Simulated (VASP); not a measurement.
All values below come from PBE GGA, VASP's PBE PAW potentials (set 64) (plane waves; VASP).

VASP input:

INCAR:
```
PREC = Low
SYSTEM = Ag
ISIF = 2
SIGMA = 0.1   ! width (eV)
LWAVE = .FALSE.
LMAXMIX = 4   ! l cut-off of mixed one-centre charges
GGA = PE
LREAL = .FALSE.   ! projection in real space or not
NELM = 100
LCHARG = .FALSE.
EDIFF = 1E-6   ! SCF stop (eV)
ISMEAR = 1   ! Methfessel-Paxton
ALGO = Normal   ! blocked Davidson
ENCUT = 400   ! plane-wave cut-off (eV)
LASPH = .TRUE.   ! aspherical one-centre terms
```

File KPOINTS:
```
K-points
0
gamma
 14 14 14
```

POSCAR:
```
Ag
1
    0.0000000000     2.0992770000     2.0088190000
    2.0882910000     0.0000000000     2.0088190000
    2.0882910000     2.0992770000     0.0000000000
Ag
1
Direct
  0.0000000000   0.0000000000   0.0000000000
```

POTCAR, in this order: Ag (PBE.64 set). Program: vasp_std.

The resulting files:

OUTCAR:
```
 ion  position               nearest neighbor table
   1  0.000  0.000  0.000-
  LATTYP: Found a face centered orthorhombic cell.
 ALAT       =     4.0176380000
 B/A-ratio  =     1.0395615533
 C/A-ratio  =     1.0450304383
 Subroutine PRICEL returns:
 Original cell was already a primitive cell.
 Subroutine GETGRP returns: Found  8 space group operations
The static configuration has the point symmetry D_2h.
The dynamic configuration has the point symmetry D_2h.
 Subroutine INISYM returns: Found  8 space group operations
 Subroutine IBZKPT returns following result:
 Found    428 irreducible k-points:

 Following reciprocal coordinates:
            Coordinates               Weight
  0.000000  0.000000  0.000000      1.000000
  0.071429  0.000000  0.000000      8.000000
  0.142857  0.000000 -0.000000      8.000000
  0.214286  0.000000 -0.000000      8.000000
  0.285714  0.000000  0.000000      8.000000
  0.357143 -0.000000 -0.000000      8.000000
  0.428571  0.000000 -0.000000      8.000000
  0.500000  0.000000 -0.000000      4.000000
...
```

File OSZICAR:
```
       N       E                     dE             d eps       ncg     rms          rms(c)
DAV:   1     0.336944379070E+02    0.33694E+02   -0.48857E+03  8529   0.876E+02
DAV:   2    -0.269736422461E+01   -0.36392E+02   -0.34352E+02  7880   0.176E+02
DAV:   3    -0.296267427034E+01   -0.26531E+00   -0.26525E+00  8914   0.182E+01
DAV:   4    -0.296319069921E+01   -0.51643E-03   -0.51642E-03  8403   0.751E-01
DAV:   5    -0.296319447666E+01   -0.37775E-05   -0.37770E-05  8541   0.585E-02    0.480E+00
DAV:   6    -0.272766991934E+01    0.23552E+00   -0.11410E+00  7866   0.115E+01    0.317E+00
DAV:   7    -0.272071251506E+01    0.69574E-02   -0.79430E-03  8358   0.962E-01    0.180E+00
DAV:   8    -0.271807877086E+01    0.26337E-02   -0.68013E-04  7910   0.262E-01    0.653E-02
DAV:   9    -0.271808758993E+01   -0.88191E-05   -0.69415E-06  8930   0.247E-02    0.137E-02
DAV:  10    -0.271809444355E+01   -0.68536E-05   -0.37998E-06  8370   0.243E-02    0.566E-03
DAV:  11    -0.271809413286E+01    0.31069E-06   -0.79024E-08  4038   0.306E-03
   1 F= -.27180941E+01 E0= -.27180537E+01  d E =-.121302E-03
```

**OUTCAR**
```
------------------------ aborting loop because EDIFF is reached ----------------------------------------
  FORCE on cell =-STRESS in cart. coord.  units (eV):
  Direction    XX          YY          ZZ          XY          YZ          ZX
  --------------------------------------------------------------------------------------
  Total        0.0918988      0.0683686      0.1901789      0.0000000      0.0000000      0.0000000
  in kB        8.3596678      6.2192125     17.2998126      0.0000000      0.0000000      0.0000000
  external PRESSURE =      10.6262310 kB  Pullay stress =       0.0000000 kB
  volume of cell :       17.61
      direct lattice vectors                 reciprocal lattice vectors
     0.000000000  2.099277000  2.008819000    -0.239430233  0.238177239  0.248902465
     2.088291000  0.000000000  2.008819000     0.239430233 -0.238177239  0.248902465
     2.088291000  2.099277000  0.000000000     0.239430233  0.238177239 -0.248902465
 POSITION                                       TOTAL-FORCE (eV/Angst)
 -----------------------------------------------------------------------------------
      0.00000      0.00000      0.00000        -0.000000      0.000000      0.000000
 -----------------------------------------------------------------------------------
    total drift:                                0.000000     -0.000000     -0.000000
  FREE ENERGIE OF THE ION-ELECTRON SYSTEM (eV)
  ---------------------------------------------------
  free  energy   TOTEN  =        -2.7180941329 eV

  energy  without entropy=       -2.7179728307  energy(sigma->0) =       -2.71805370
```
(Selected blocks of OUTCAR.)

The crystal is fcc Ag with its lattice strained to a face-centred orthorhombic cell. The cell was not relaxed at this level. The run is one of a series of settings (PREC = Low against the base run), some of them coarse on purpose.
